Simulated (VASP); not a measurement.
# CeMgPt (P1) in VASP: single point with PBE

Aim: the single point of CeMgPt with PBE.

Everything below comes from runs of VASP 6.6.1. Logs are shortened: lines on timing, memory, paths and dates and some standing lists are left out, and cuts for length are marked.

**1. The cell of the first run**

The typed cell holds 9 atoms: a = 7.261 Å, b = 7.072 Å, c = 4.009 Å, α = 90.46°, β = 90.42°, γ = 116.94°.

**2. Single point, PBE**

Input file POSCAR:

```
CeMgPt
1.0
    7.2568170000      0.2454910000     -0.0256910000
   -3.4158060000      6.1924590000     -0.0285360000
   -0.0140810000     -0.0261890000      4.0085340000
Pt Ce Mg
3 3 3
Direct
    0.9995770000      0.9883160000      0.0266140000
    0.6657160000      0.3283490000      0.5023040000
    0.3352990000      0.6712000000      0.4914440000
    0.4139280000      0.9941940000      0.9931100000
    0.5905990000      0.5836370000      0.0231590000
    0.0054270000      0.4196460000      0.0032840000
    0.7548260000      0.9955490000      0.4893910000
    0.2473080000      0.2454040000      0.4930020000
    0.0027280000      0.7636600000      0.4853060000
```

Input file INCAR.step1:

```
ALGO = Normal
EDIFF = 1E-6
ENCUT = 520
GGA = PE
ISIF = 2
ISMEAR = -1
LASPH = T
LCHARG = T
LMAXMIX = 6
LREAL = F
LWAVE = F
NBANDS = 46
NELM = 100
PREC = Accurate
SIGMA = 0.1
```

Input file KPOINTS.step1:

```
Automatic mesh
0
Gamma
  3 3 5
  0 0.5 0.5
```

Input file INCAR.step2:

```
ALGO = Normal
EDIFF = 1E-6
ENCUT = 520
GGA = PE
ICHARG = 11
ISIF = 2
ISMEAR = -5
LASPH = T
LCHARG = F
LMAXMIX = 6
LORBIT = 11
LREAL = F
LWAVE = F
NBANDS = 46
NEDOS = 2001
NELM = 100
PREC = Accurate
SIGMA = 0.1
```

Input file KPOINTS.step2:

```
k-points
0
Gamma
  5 5 8
```

Potentials or basis: VASP PAW PBE potentials, release 64 (Pt, Ce, Mg).

Launch:

```
cat potpaw_PBE.64/Pt/POTCAR potpaw_PBE.64/Ce/POTCAR potpaw_PBE.64/Mg/POTCAR > POTCAR
cp INCAR.step1 INCAR
cp KPOINTS.step1 KPOINTS
mpirun -np 1 vasp_std > vasp.out
cp INCAR.step2 INCAR
cp KPOINTS.step2 KPOINTS
mpirun -np 1 vasp_std > vasp.out
```

OUTCAR:

```text
EDIFF = 1E-6
   ENCUT = 520
   GGA = PE
   ICHARG = 11
   ISIF = 2
   ISMEAR = -5
   LASPH = T
   LORBIT = 11
   LREAL = F
   NELM = 100
   PREC = Accurate

 ion  position               nearest neighbor table
   1  1.000  0.988  0.027-   9 2.45   7 2.59   8 2.64   9 2.69   7 2.80   8 2.88   4 2.99   6 3.03
                             5 3.05
   2  0.666  0.328  0.502-   7 2.71   8 2.82   5 2.86   9 2.94   5 2.96   6 3.00   4 3.00   4 3.01
                             6 3.03
   3  0.335  0.671  0.491-   9 2.77   8 2.78   7 2.87   4 2.88   5 2.90   4 2.91   6 2.96   5 3.06
                             6 3.06
   4  0.414  0.994  0.993-   3 2.88   3 2.91   1 2.99   2 3.00   2 3.01   7 3.16   7 3.20   8 3.25
                             8 3.26   9 3.34   9 3.35
   5  0.591  0.584  0.023-   2 2.86   3 2.90   2 2.96   1 3.05   3 3.06   7 3.18   8 3.20   9 3.23
                             8 3.30   7 3.39
   6  0.005  0.420  0.003-   3 2.96   2 3.00   2 3.03   1 3.03   3 3.06   9 3.10   9 3.22   8 3.23
                             8 3.28   7 3.36   7 3.38
   7  0.755  0.996  0.489-   1 2.59   2 2.71   1 2.80   3 2.87   9 2.93   4 3.16   5 3.18   8 3.19
                             4 3.20   6 3.36   6 3.38   5 3.39
   8  0.247  0.245  0.493-   1 2.64   3 2.78   2 2.82   1 2.88   9 3.05   7 3.19   5 3.20   6 3.23
                             4 3.25   4 3.26   6 3.28   5 3.30
   9  0.003  0.764  0.485-   1 2.45   1 2.69   3 2.77   7 2.93   2 2.94   8 3.05   6 3.10   6 3.22
                             5 3.23   4 3.34   4 3.35

  LATTYP: Found a triclinic cell.
 ALAT       =     7.4968997774
 B/A-ratio  =     0.9685355065
 C/A-ratio  =     0.5347069321
 COS(alpha) =     0.0072696243
 COS(beta)  =     0.0146430720
 COS(gamma) =     0.5411098813

  Lattice vectors:

 A1 = (   3.8410110000,   6.4379500000,  -0.0542270000)
 A2 = (   7.2568170000,   0.2454910000,  -0.0256910000)
 A3 = (   0.0140810000,   0.0261890000,  -4.0085340000)

Analysis of symmetry for initial positions (statically):
=====================================================================
 Subroutine PRICEL returns:
 Original cell was already a primitive cell.

 Routine SETGRP: Setting up the symmetry group for a
 triclinic supercell.

 Subroutine GETGRP returns: Found  1 space group operations
 (whereof  1 operations were pure point group operations)
 out of a pool of  2 trial point group operations.

The static configuration has the point symmetry C_1 .

Analysis of symmetry for dynamics (positions and initial velocities):
=====================================================================
 Subroutine PRICEL returns:
 Original cell was already a primitive cell.

 Routine SETGRP: Setting up the symmetry group for a
 triclinic supercell.

 Subroutine GETGRP returns: Found  1 space group operations
 (whereof  1 operations were pure point group operations)
 out of a pool of  2 trial point group operations.

The dynamic configuration has the point symmetry C_1 .

 Subroutine INISYM returns: Found  1 space group operations
 (whereof  1 operations are pure point group operations),
 and found     1 'primitive' translations

----------------------------------------------------------------------------------------

                                     Primitive cell

  volume of cell :     183.4852

  direct lattice vectors                    reciprocal lattice vectors
     7.256817000  0.245491000 -0.025691000     0.135280345  0.074626071  0.000962762
    -3.415806000  6.192459000 -0.028536000    -0.005359486  0.158535091  0.001016933
    -0.014081000 -0.026189000  4.008534000     0.000828869  0.001606866  0.249481170

  length of vectors
     7.261013623  7.072134996  4.008644280     0.154501615  0.158628917  0.249487722

  position of ions in fractional coordinates (direct lattice)
     0.999577000  0.988316000  0.026614000
     0.665716000  0.328349000  0.502304000
     0.335299000  0.671200000  0.491444000
     0.413928000  0.994194000  0.993110000
     0.590599000  0.583637000  0.023159000
     0.005427000  0.419646000  0.003284000
     0.754826000  0.995549000  0.489391000
     0.247308000  0.245404000  0.493002000
     0.002728000  0.763660000  0.485306000

[... 33 lines left out ...]
 TETIRR: Found    598 inequivalent tetrahedra from     1200

 Subroutine IBZKPT returns following result:
 ===========================================

 Found    101 irreducible k-points:

 Following reciprocal coordinates:
            Coordinates               Weight
  0.000000  0.000000  0.000000      1.000000
  0.200000  0.000000  0.000000      2.000000
  0.400000  0.000000  0.000000      2.000000
 -0.000000  0.200000 -0.000000      2.000000
  0.200000  0.200000  0.000000      2.000000
  0.400000  0.200000  0.000000      2.000000
[... 16 lines left out ...]
 -0.200000  0.200000  0.125000      2.000000
 -0.000000  0.400000  0.125000      2.000000
 [... further k-points ...]
   k-points           NKPTS =    101   k-points in BZ     NKDIM =    101   number of bands    NBANDS=     46
   number of dos      NEDOS =   2001   number of ions     NIONS =      9
   total plane-waves  NPLWV =  87480
   dimension x,y,z NGX =    54 NGY =   54 NGZ =   30
   dimension x,y,z NGXF=   108 NGYF=  108 NGZF=   60
   ions per type =               3   3   3
   NGX,Y,Z   is equivalent  to a cutoff of  12.36, 12.69, 12.44 a.u.
   NGXF,Y,Z  is equivalent  to a cutoff of  24.73, 25.39, 24.88 a.u.
 SYSTEM =  unknown system
   PREC   = accura    normal or accurate (medium, high low for compatibility)
   ISTART =      0    job   : 0-new  1-cont  2-samecut
   ICHARG =     11    charge: 1-file 2-atom 10-const
   ISPIN  =      1    spin polarized calculation?
   LNONCOLLINEAR =      F non collinear calculations
   LSORBIT =      F    spin-orbit coupling
   LASPH  =      T    aspherical Exc in radial PAW
   ENCUT  =  520.0 eV  38.22 Ry    6.18 a.u.  13.50 13.15  7.45*2*pi/ulx,y,z
   NELM   =    100;   NELMIN=  2; NELMDL=  0     # of ELM steps
   EDIFF  = 0.1E-05   stopping-criterion for ELM
   LREAL  =      F    real-space projection
   EDIFFG = 0.1E-04   stopping-criterion for IOM
   NSW    =      0    number of steps for IOM
   IBRION =     -1    ionic relax: 0-MD 1-quasi-New 2-CG
   NFREE  =      0    steps in history (QN), initial steepest desc. (CG)
   ISIF   =      2    stress and relaxation
   ISYM   =      2    0-nonsym 1-usesym 2-fastsym
   POTIM  = 0.5000    time-step for ionic-motion
   TEBEG  =    0.0;   TEEND  =   0.0 temperature during run
   PSTRESS=    0.0 pullay stress
   NELECT =      72.0000    total number of electrons
   NUPDOWN=      -1.0000    fix difference up-down
   EMIN   =  10.00;   EMAX   =-10.00  energy-range for DOS
   EFERMI =   0.00;   METHOD = LEGACY
   ISMEAR =    -5;   SIGMA  =   0.10  broadening in eV -4-tet -1-fermi 0-gaus
   EFERMI_NEDOS =   21; number of points for ismear=-14 and -15
   IALGO  =     38    algorithm
   IMIX   =      4    mixing-type and parameters
     AMIX     =   0.40;   BMIX     =  1.00
     AMIX_MAG =   1.60;   BMIX_MAG =  1.00
  volume/ion in A,a.u.               =      20.39       137.58
  Fermi-wavevector in a.u.,A,eV,Ry     =   1.198539  2.264910 19.544697  1.436495
  Thomas-Fermi vector in A             =   2.334425
   LORBIT       =     11    0 simple, 1 ext, 2 COOP (PROOUT), +10 PAW based schemes
   GGA     = PE    functional components
   LHFCALC =     F    Hartree Fock is set to
   AEXX    =    0.0000 exact exchange contribution
   IVDW    =     0    specifies the selected vdW correction
   LEPSILON=     F    determine dielectric tensor
   LRPA    =     F    only Hartree local field effects (RPA)
 non-spin polarized calculation
 Fermi weights with tetrahedron method with Bloechl corrections
  energy-cutoff  :      520.00
  volume of cell :      183.49
 maximum number of plane-waves:      4977
 NGX is ok and might be reduce to    54

 number of electron      72.0000003 magnetization

 Free energy of the ion-electron system (eV)
  ---------------------------------------------------
  ext. energy  EPLUGINS =         0.00000000
  ---------------------------------------------------
  free energy    TOTEN  =       -47.36516479 eV

  energy without entropy =      -47.36516479  energy(sigma->0) =      -47.36516479

 E-fermi :   8.0177     XC(G=0): -11.0671

 val. band max:        8.0888652488   @ k =  -0.0000   0.0000   0.5000
 cond. band min:       7.9581646794   @ k =  -0.2000   0.4000   0.3750
 fundamental gap:     -0.1307005694
 Fermi energy:         8.0176620313

 k-point     1 :       0.0000    0.0000    0.0000
  band No.  band energies     occupation
      1     -26.5734      2.00000
      2     -26.5036      2.00000
      3     -26.4658      2.00000
      4      -9.9772      2.00000
      5      -9.6347      2.00000
      6      -9.6004      2.00000
[... 1165 lines left out ...]
     45       8.4847      0.00000
     46       8.5317      0.00000

 [... further k-points ...]

------------------------ aborting loop because EDIFF is reached ----------------------------------------

  FORCE on cell =-STRESS in cart. coord.  units (eV):
  Direction    XX          YY          ZZ          XY          YZ          ZX
  --------------------------------------------------------------------------------------
  -------------------------------------------------------------------------------------
  Total       -0.4895374     -1.0319518     -0.1740858     -3.0932469      0.1963075      0.6446594
  in kB       -4.2746001     -9.0109185     -1.5201031    -27.0099779      1.7141409      5.6291130
  external PRESSURE =      -4.9352072 kB  Pullay stress =       0.0000000 kB

 VOLUME and BASIS-vectors are now :
 -----------------------------------------------------------------------------
  energy-cutoff  :      520.00
  volume of cell :      183.49
      direct lattice vectors                 reciprocal lattice vectors
     7.256817000  0.245491000 -0.025691000     0.135280345  0.074626071  0.000962762
    -3.415806000  6.192459000 -0.028536000    -0.005359486  0.158535091  0.001016933
    -0.014081000 -0.026189000  4.008534000     0.000828869  0.001606866  0.249481170

 POSITION                                       TOTAL-FORCE (eV/Angst)
 -----------------------------------------------------------------------------------
      3.87748      6.36480      0.05280        -0.305898      0.697100     -1.447630
      3.70233      2.18356      1.98703         0.065558      0.218330      0.077642
      0.13359      4.22582      1.94220         0.083479     -0.165569      0.279543
     -0.40616      6.23211      3.94191         0.009870      0.116107     -0.010380
      2.29195      3.75853      0.06101        -0.027499     -0.077936     -0.700926
     -1.39409      2.59989      0.00105        -0.169082     -0.257952     -0.245476
      2.07014      6.33738      1.91394         0.153716      0.150375      0.559742
      0.94947      1.56745      1.96286        -0.074124     -0.166006      0.431076
     -2.59555      4.71689      1.92350         0.263979     -0.514449      1.056409
 -----------------------------------------------------------------------------------
    total drift:                               -0.005720      0.007821      0.026744

  FREE ENERGIE OF THE ION-ELECTRON SYSTEM (eV)
  ---------------------------------------------------
  free  energy   TOTEN  =       -47.3651647868 eV

  energy  without entropy=      -47.3651647868  energy(sigma->0) =      -47.36516479

 total charge

# of ion       s       p       d       f       tot
--------------------------------------------------
    1        0.850   0.526   8.158   0.000   9.534
    2        0.887   0.482   8.093   0.000   9.461
    3        0.892   0.502   8.093   0.000   9.487
    4        2.079   5.673   1.005   0.940   9.697
    5        2.080   5.670   1.004   0.928   9.682
    6        2.075   5.678   0.967   0.885   9.606
    7        0.239   0.174   0.030   0.000   0.443
    8        0.239   0.167   0.028   0.000   0.434
    9        0.244   0.187   0.036   0.000   0.467
--------------------------------------------------
tot          9.585  19.059  27.414   2.753  58.811
```

Wall time 26 min (1 thread of Intel Xeon Platinum 8488C (Sapphire Rapids), shared host); peak memory 0.86 GiB.

Results:

| Item | Value |
| --- | --- |
| Valence electrons inside the program's atomic spheres | Pt 9.53, 9.46, 9.49; Ce 9.70, 9.68, 9.61; Mg 0.44, 0.43, 0.47 |

Caveat: spin-orbit coupling is left out, which moves the levels of the heavy elements; semilocal functionals describe open f shells poorly, which spoils levels, moments and volumes.
